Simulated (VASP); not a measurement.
All values below come from exact exchange on PBE orbitals, VASP's PBE PAW potentials (set 64) (plane waves; VASP 6.6.1).

The input files of a VASP run:

KPOINTS:
```
Automatic mesh
0
Gamma
6 6 2
0 0 0
```

### INCAR
```
SYSTEM=C
PREC=Normal; ENCUT=500; LREAL=F
LASPH=T; ISYM=3
EDIFF=1E-8; NELM=1; ALGO=Eigenval
ISMEAR=-1; SIGMA=0.1
GGA=PE; AGGAC=0.0; ALDAC=0.0
LHFCALC=T; AEXX=1.0; PRECFOCK=Normal
LWAVE=F; LCHARG=F
```

### POSCAR
```
C
1.0
  1.2300000000  -2.1304220000   0.0000000000
  1.2300000000   2.1304220000   0.0000000000
  0.0000000000   0.0000000000   8.0520000000
C
4
Cartesian
  0.0000000000   0.0000000000   2.0130000000
  0.0000000000   0.0000000000   6.0390000000
  1.2300000000   0.7101420869   2.0130000000
  1.2300000000  -0.7101420869   6.0390000000
```

POTCAR, in this order: C_GW_new (PBE.64 set). Program: vasp_std. Read from the step before: WAVECAR.

Output of the run:

File OSZICAR:
```
       N       E                     dE             d eps       ncg     rms          rms(c)
EIG:   1    -0.609406708112E+02   -0.60941E+02    0.00000E+00     0   0.000E+00
   1 F= -.60940671E+02 E0= -.60927118E+02  d E =-.271057E-01
```

OUTCAR:
```
------------------------ aborting loop because EDIFF is reached ----------------------------------------
  volume of cell :       42.20
      direct lattice vectors                 reciprocal lattice vectors
     1.230000000 -2.130422000  0.000000000     0.406504065 -0.234695286  0.000000000
     1.230000000  2.130422000  0.000000000     0.406504065  0.234695286  0.000000000
     0.000000000  0.000000000  8.052000000     0.000000000  0.000000000  0.124192747
 POSITION                                       TOTAL-FORCE (eV/Angst)
 -----------------------------------------------------------------------------------
      0.00000      0.00000      2.01300        -0.000000      0.000000      0.000000
      0.00000      0.00000      6.03900        -0.000000     -0.000000      0.000000
      1.23000      0.71014      2.01300        -0.000000     -0.000000      0.000000
      1.23000     -0.71014      6.03900         0.000000     -0.000000     -0.000000
 -----------------------------------------------------------------------------------
    total drift:                               -0.000000      0.000000      0.000000
  FREE ENERGIE OF THE ION-ELECTRON SYSTEM (eV)
  ---------------------------------------------------
  free  energy   TOTEN  =       -60.9406708112 eV

  energy  without entropy=      -60.9135650973  energy(sigma->0) =      -60.92711795

  exchange ACFDT corr.  =        -0.17984839  see jH, gK, PRB 81, 115126
```
(Selected blocks of OUTCAR.)

The energy is the exact-exchange total energy on fixed PBE orbitals; it holds no correlation energy.

The compound is C in the graphite structure. This cell is one point of a scan of the layer spacing, at 1.2 of the reference volume: the layers are pulled apart along c, so it is not the equilibrium structure. The k-mesh is coarse (spacing up to 0.49 per Å, 2π included), so the numbers may not be converged in it.
